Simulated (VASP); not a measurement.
VASP runs on GaGePt6 (space group I-42m) share one base input (PBEsol GGA, plane waves, VASP's PBE PAW potentials (set 64)) and change the settings named in each case.

INCAR:
```
SYSTEM = GaGePt6
PREC = Accurate
ENCUT = 300
EDIFF = 1E-6
NELM = 100
ALGO = Normal
LREAL = .FALSE.
LASPH = .TRUE.
ISMEAR = 0
SIGMA = 0.2
GGA = PS
LMAXMIX = 6
LWAVE = .FALSE.
LCHARG = .FALSE.
ISIF = 2
```

File POSCAR:
```
GaGePt6
1
   -2.7605450000     2.7605450000     3.9761550000
    2.7605450000    -2.7605450000     3.9761550000
    2.7605450000     2.7605450000    -3.9761550000
Ga Ge Pt
1 1 6
Direct
  0.0000000000   0.0000000000   0.0000000000
  0.5000000000   0.5000000000   0.0000000000
  0.9434300000   0.9434300000   0.3958800000
  0.0565700000   0.4524500000   0.0000000000
  0.5475500000   0.5475500000   0.6041200000
  0.4524500000   0.0565700000   0.0000000000
  0.5000000000   0.0000000000   0.5000000000
  0.0000000000   0.5000000000   0.5000000000
```

**KPOINTS**
```
Automatic mesh
0
Gamma
5 5 5
0 0 0
```

POTCAR, in this order: Ga_d Ge_d Pt (PBE.64 set). Program: vasp_std.

```json
[
 {"change": "base run", "E(σ→0) (eV/atom)": "-6.6664", "pressure (GPa)": "-4.65", "largest force (eV/Å)": "0.146", "−TS (eV)": "-0.0913"},
 {"change": "GGA removed, POTCAR Ga_d Ge_d Pt (LDA.64 set)", "E(σ→0) (eV/atom)": "-7.1265", "pressure (GPa)": "?", "largest force (eV/Å)": "?", "−TS (eV)": "?"},
 {"change": "GGA_COMPAT = .FALSE., LNONCOLLINEAR = .TRUE., LSORBIT = .TRUE., MAGMOM = 0.0 0.0 0.0 0.0 0.0 0.0 0.0 0.0 0.0 0.0 0.0 0.0 0.0 0.0 0.0 0.0 0.0 0.0 0.0 0.0 0.0 0.0 0.0 0.0, program vasp_ncl", "E(σ→0) (eV/atom)": "-6.9270", "pressure (GPa)": "?", "largest force (eV/Å)": "?", "−TS (eV)": "?"},
 {"change": "KPOINTS 7×7×7 Γ-centred mesh", "E(σ→0) (eV/atom)": "-6.6664", "pressure (GPa)": "-4.61", "largest force (eV/Å)": "0.122", "−TS (eV)": "-0.0883"}
]
```

**Question.** Fill in the missing entries.

**Answer.** 
- GGA_COMPAT = .FALSE., LNONCOLLINEAR = .TRUE., LSORBIT = .TRUE., MAGMOM = 0.0 0.0 0.0 0.0 0.0 0.0 0.0 0.0 0.0 0.0 0.0 0.0 0.0 0.0 0.0 0.0 0.0 0.0 0.0 0.0 0.0 0.0 0.0 0.0, program vasp_ncl, pressure (GPa): -4.47
- GGA_COMPAT = .FALSE., LNONCOLLINEAR = .TRUE., LSORBIT = .TRUE., MAGMOM = 0.0 0.0 0.0 0.0 0.0 0.0 0.0 0.0 0.0 0.0 0.0 0.0 0.0 0.0 0.0 0.0 0.0 0.0 0.0 0.0 0.0 0.0 0.0 0.0, program vasp_ncl, largest force (eV/Å): 0.166
- GGA_COMPAT = .FALSE., LNONCOLLINEAR = .TRUE., LSORBIT = .TRUE., MAGMOM = 0.0 0.0 0.0 0.0 0.0 0.0 0.0 0.0 0.0 0.0 0.0 0.0 0.0 0.0 0.0 0.0 0.0 0.0 0.0 0.0 0.0 0.0 0.0 0.0, program vasp_ncl, −TS (eV): -0.0943
- GGA removed, POTCAR Ga_d Ge_d Pt (LDA.64 set), pressure (GPa): -8.60
- GGA removed, POTCAR Ga_d Ge_d Pt (LDA.64 set), largest force (eV/Å): 0.082
- GGA removed, POTCAR Ga_d Ge_d Pt (LDA.64 set), −TS (eV): -0.0915

Energies of different potentials or functionals have different zeros.  Unless said otherwise, spin-orbit coupling is left out, though it shifts the bands of the heavy elements here. At 300 eV the pressure can carry a Pulay error. Going from the 5×5×5 to the 7×7×7 mesh moves the largest force and −TS about as much as spin-orbit coupling does, and −TS more than the change to LDA does, so these small shifts are not converged in k-points.

Left out are runs that ran out of time, are held back, or changed the cell or the kind of run, fixed moments of cells without a moment, rows past the twelfth, gaps on odd meshes, pressures of charged cells and columns that move by less than the noise.

The structure comes from a computed database's GaGePt6 entry (I-42m); how it stands against other phases isn't given here. The cell was not relaxed at this level, forces remain on its atoms.
